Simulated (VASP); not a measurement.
Calculation: LDA (Ceperley-Alder, Perdew-Zunger), VASP's LDA PAW potentials (set 64) (plane waves; VASP).

VASP input:

**KPOINTS**
```
k-points along high-symmetry lines
10
Line-mode
Reciprocal
  0.000000   0.000000   0.000000 ! GAMMA
  0.000000   0.500000   0.000000 ! M

  0.000000   0.500000   0.000000 ! M
 -0.333333   0.666667   0.000000 ! K

 -0.333333   0.666667   0.000000 ! K
  0.000000   0.000000   0.000000 ! GAMMA

  0.000000   0.000000   0.000000 ! GAMMA
  0.000000   0.000000   0.500000 ! A

  0.000000   0.000000   0.500000 ! A
  0.000000   0.500000   0.500000 ! L

  0.000000   0.500000   0.500000 ! L
 -0.333333   0.666667   0.500000 ! H

 -0.333333   0.666667   0.500000 ! H
  0.000000   0.000000   0.500000 ! A

  0.000000   0.500000   0.500000 ! L
  0.000000   0.500000   0.000000 ! M

 -0.333333   0.666667   0.500000 ! H
 -0.333333   0.666667   0.000000 ! K
```

**INCAR**
```
LASPH  =  .True.   ! aspherical one-centre terms
ENCUT  =  520
LCHARG  =  .False.
PREC  =  Accurate
LREAL  =  .False.
ISMEAR  =  0
SYSTEM  =  AlB2
ICHARG  =  11   ! fixed density
LWAVE  =  .False.
LORBIT  =  11
ALGO  =  Normal   ! blocked Davidson
EDIFF  =  1E-7
NELM  =  100
SIGMA  =  0.05   ! width (eV)
```

### POSCAR
```
AlB2
1
    1.4870449587    -2.5756369729    -0.0000000000
    1.4870449587     2.5756369729     0.0000000000
    0.0000000000    -0.0000000000     3.2350391499
Al B
1 2
Direct
  0.0000000000   0.0000000000   0.0000000000
  0.3333330000   0.6666670000   0.5000000000
  0.6666670000   0.3333330000   0.5000000000
```

POTCAR, in this order: Al B (LDA.64 set). Program: vasp_std. Read from the step before: CHGCAR.

Output

OUTCAR:
```
 ion  position               nearest neighbor table
   1  0.000  0.000  0.000-   2 2.36   3 2.36   2 2.36   3 2.36   3 2.36   3 2.36   2 2.36   2 2.36
                             3 2.36   3 2.36   2 2.36   2 2.36
   2  0.333  0.667  0.500-   3 1.72   3 1.72   3 1.72   1 2.36   1 2.36   1 2.36   1 2.36   1 2.36
                             1 2.36
   3  0.667  0.333  0.500-   2 1.72   2 1.72   2 1.72   1 2.36   1 2.36   1 2.36   1 2.36   1 2.36
                             1 2.36
  LATTYP: Found a hexagonal cell.
 ALAT       =     2.9740895288
 C/A-ratio  =     1.0877410107
 Subroutine PRICEL returns:
 Original cell was already a primitive cell.
 Subroutine GETGRP returns: Found 24 space group operations
The static configuration has the point symmetry D_6h.
The dynamic configuration has the point symmetry D_6h.
 Subroutine INISYM returns: Found 24 space group operations
   k-points           NKPTS =     90   k-points in BZ     NKDIM =     90   number of bands    NBANDS=      8
   number of dos      NEDOS =    301   number of ions     NIONS =      3
   total plane-waves  NPLWV =  13824
   dimension x,y,z NGX =    24 NGY =   24 NGZ =   24
   dimension x,y,z NGXF=    48 NGYF=   48 NGZF=   48
   ions per type =               1   2
   PREC   = accura    normal or accurate (medium, high low for compatibility)
   ISTART =      0    job   : 0-new  1-cont  2-samecut
   ICHARG =     11    charge: 1-file 2-atom 10-const
   ISPIN  =      1    spin polarized calculation?
   LNONCOLLINEAR =      F non collinear calculations
   LSORBIT =      F    spin-orbit coupling
   INIWAV =      1    electr: 0-lowe 1-rand  2-diag
   ENCUT  =  520.0 eV  38.22 Ry    6.18 a.u.   5.53  5.53  6.02*2*pi/ulx,y,z
   NELM   =    100;   NELMIN=  2; NELMDL= -5     # of ELM steps
   EDIFF  = 0.1E-06   stopping-criterion for ELM
   LREAL  =      F    real-space projection
   NLSPLINE    = F    spline interpolate recip. space projectors
   LMAXMIX     =    2 max onsite mixed and CHGCAR
   VOSKOWN=      0    Vosko Wilk Nusair interpolation
   EDIFFG = 0.1E-05   stopping-criterion for IOM
   NSW    =      0    number of steps for IOM
   NBLOCK =      1;   KBLOCK =      1    inner block; outer block
   IBRION =     -1    ionic relax: 0-MD 1-quasi-New 2-CG
   NFREE  =      0    steps in history (QN), initial steepest desc. (CG)
   ISIF   =      2    stress and relaxation
   ISYM   =      2    0-nonsym 1-usesym 2-fastsym
   TEIN   =    0.0    initial temperature
   TEBEG  =    0.0;   TEEND  =   0.0 temperature during run
   SMASS  =  -3.00    Nose mass-parameter (am)
   PSTRESS=    0.0 pullay stress
   NELECT =       9.0000    total number of electrons
   EFERMI =   0.00;   METHOD = LEGACY
   ISMEAR =     0;   SIGMA  =   0.05  broadening in eV -4-tet -1-fermi 0-gaus
   IALGO  =     38    algorithm
   LDIAG  =      T    sub-space diagonalisation (order eigenvalues)
   IMIX   =      4    mixing-type and parameters
     AMIX     =   0.40;   BMIX     =  1.00
     AMIX_MAG =   1.60;   BMIX_MAG =  1.00
     AMIN     =   0.10
   GGA     = CA    functional components
   VOSKOWN =     0    Vosko Wilk Nusair interpolation
   LHFCALC =     F    Hartree Fock is set to
   LHFONE  =     F    Hartree Fock one center treatment
   AEXX    =    0.0000 exact exchange contribution
   IVDW    =     0    specifies the selected vdW correction
   LEPSILON=     F    determine dielectric tensor
   LRPA    =     F    only Hartree local field effects (RPA)
  energy-cutoff  :      520.00
  volume of cell :       24.78
      direct lattice vectors                 reciprocal lattice vectors
     1.487044959 -2.575636973  0.000000000     0.336237312 -0.194126737  0.000000000
     1.487044959  2.575636973  0.000000000     0.336237312  0.194126737  0.000000000
     0.000000000  0.000000000  3.235039150     0.000000000  0.000000000  0.309115270
 k-point     1 :   0.0000 0.0000 0.0000  plane waves:     673
 k-point     2 :   0.0000 0.0556 0.0000  plane waves:     673
 k-point     3 :   0.0000 0.1111 0.0000  plane waves:     681
 k-point     4 :   0.0000 0.1667 0.0000  plane waves:     671
 k-point     5 :   0.0000 0.2222 0.0000  plane waves:     662
...
```

### OSZICAR
```
       N       E                     dE             d eps       ncg     rms          rms(c)
DAV:   1     0.557130415173E+01    0.55713E+01   -0.38955E+03  1480   0.875E+02
DAV:   2    -0.179346135026E+02   -0.23506E+02   -0.22488E+02  2112   0.119E+02
DAV:   3    -0.181747410527E+02   -0.24013E+00   -0.23024E+00  1968   0.146E+01
DAV:   4    -0.181754241425E+02   -0.68309E-03   -0.67555E-03  2168   0.642E-01
DAV:   5    -0.181754257925E+02   -0.16500E-05   -0.16500E-05  1984   0.237E-02
DAV:   6    -0.181754258032E+02   -0.10681E-07   -0.10289E-07  2192   0.167E-03
   1 F= -.18175426E+02 E0= -.18174888E+02  d E =-.107472E-02
```

### OUTCAR
```
 val. band max:        9.8650364825   @ k =   0.0000   0.2778   0.5000

 cond. band min:       9.9356395333   @ k =   0.0000   0.5000   0.1111



 k-point     1 :       0.0000    0.0000    0.0000
  band No.  band energies     occupation
      1      -5.5628      2.00000
      2       5.0846      2.00000
      3       8.7271      2.00000
      4       8.7271      2.00000
      5       9.8047      1.99962
      6      13.7940      0.00000
      7      13.7941      0.00000
      8      17.7124      0.00000

 k-point     2 :       0.0000    0.0556    0.0000
  band No.  band energies     occupation
      1      -5.5043      2.00000
      2       5.1444      2.00000
      3       8.3867      2.00000
      4       8.5402      2.00000
      5       9.8485      1.97923
      6      13.7717      0.00000
      7      14.0949      0.00000
      8      17.7915      0.00000

 k-point     3 :       0.0000    0.1111    0.0000
  band No.  band energies     occupation
      1      -5.3289      2.00000
      2       5.3237      2.00000
      3       7.5032      2.00000
      4       8.0856      2.00000
      5       9.9923      0.07903
      6      13.6550      0.00000
      7      14.8879      0.00000
      8      17.9856      0.00000

 k-point     4 :       0.0000    0.1667    0.0000
  band No.  band energies     occupation
      1      -5.0372      2.00000
      2       5.6211      2.00000
      3       6.3289      2.00000
      4       7.5349      2.00000
      5      10.2369      0.00000
      6      13.4307      0.00000
      7      15.9897      0.00000
      8      17.9284      0.00000

 k-point     5 :       0.0000    0.2222    0.0000
  band No.  band energies     occupation
      1      -4.6303      2.00000
      2       5.0407      2.00000
      3       6.0342      2.00000
      4       6.9952      2.00000
      5      10.5711      0.00000
      6      13.1630      0.00000
      7      16.7021      0.00000
      8      17.2651      0.00000
...
```

The density is held fixed in this step, so its total energy and stress have no physical meaning.

The compound is AlB2 in the AlB2 type structure. It was relaxed first. The electron count is odd and the run is not spin-polarised, which forces a metal.
